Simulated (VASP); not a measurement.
VASP runs on LiH (space group Fm-3m) share one base input (PBE GGA, plane waves, VASP's PBE PAW potentials (set 64)) and change the settings named in each case.

INCAR:
```
# general
SYSTEM  =  LiH
PREC    =  Accurate
ENCUT   =  400
LREAL   =  F
LASPH   =  T

# electronic loop
EDIFF   =  1E-6
NELM    =  100
ALGO    =  Normal

# smearing
ISMEAR  =  0
SIGMA   =  0.01

# functional
GGA     =  PE

# ions
ISIF    =  2

# output
LWAVE   =  F
LCHARG  =  F
```

File POSCAR:
```
LiH
2.8167570
  0.0000000000   0.7071067898   0.7071067898
  0.7071067898   0.0000000000   0.7071067898
  0.7071067898   0.7071067898   0.0000000000
Li H
1 1
Cartesian
  0.0000000000   0.0000000000   0.0000000000
  0.7071067898   0.7071067898   0.7071067898
```

KPOINTS:
```
Automatic mesh
0
Gamma
11 11 11
0.5 0.5 0.5
```

POTCAR, in this order: Li_sv H (PBE.64 set). Program: vasp_std.

```tsv
change	E(σ→0) (eV/atom)	pressure (GPa)	−TS (eV)
base run	-3.0783	-3.04	0.0000
EDIFF = 1E-09, ENCUT = 560, KPOINTS 15×15×15 Γ-centred mesh shifted by (0.5, 0.5, 0.5)	-3.0633	___	0.0000
ENCUT = 280, ISMEAR = -1, SIGMA = 0.272, KPOINTS 8×8×8 Γ-centred mesh shifted by (0.5, 0.5, 0.5)	-3.4246	-8.97	-0.0008
ENCUT = 200, KPOINTS 2×2×2 Γ-centred mesh shifted by (0.5, 0.5, 0.5)	-5.1460	-12.50	0.0000
EDIFF = 1E-04, ENCUT = 240, KPOINTS 1×1×1 Γ-centred mesh shifted by (0.5, 0.5, 0.5)	-4.6132	-22.83	0.0000
ENCUT = 320, SIGMA = 0.272, KPOINTS 2×2×2 Γ-centred mesh shifted by (0.5, 0.5, 0.5)	-3.2614	-9.72	0.0000
ENCUT = 280, KPOINTS 4×4×4 Γ-centred mesh shifted by (0.5, 0.5, 0.5)	-3.4249	-9.11	0.0000
AEXX = 0.2, AGGAC = 0.81, AGGAX = 0.72, ALDAC = 0.19, GGA = B3, HFRCUT = -1, ISYM = 3, LHFCALC = .TRUE., PRECFOCK = Fast, KPOINTS 2×2×2 Γ-centred mesh shifted by (0.5, 0.5, 0.5)	-3.5096	-4.54	0.0000
AEXX = 0.25, HFSCREEN = 0.2, ISYM = 3, LHFCALC = .TRUE., PRECFOCK = Fast, KPOINTS 4×4×4 Γ-centred mesh shifted by (0.5, 0.5, 0.5)	-3.4209	-3.24	0.0000
```

Problem. Complete the blanks.

Solution. 
- EDIFF = 1E-09, ENCUT = 560, KPOINTS 15×15×15 Γ-centred mesh shifted by (0.5, 0.5, 0.5), pressure (GPa): 0.47

Energies of different potentials or functionals have different zeros.  At 400 eV the pressure can carry a Pulay error.

Left out are runs that ran out of time, are held back, or changed the cell or the kind of run, fixed moments of cells without a moment, rows past the twelfth, gaps on odd meshes, pressures of charged cells and columns that move by less than the noise.

The structure comes from a computed database's LiH entry; how it stands against other phases isn't given here. The cell was not relaxed at this level, its lattice was scaled by up to 2.5 %.
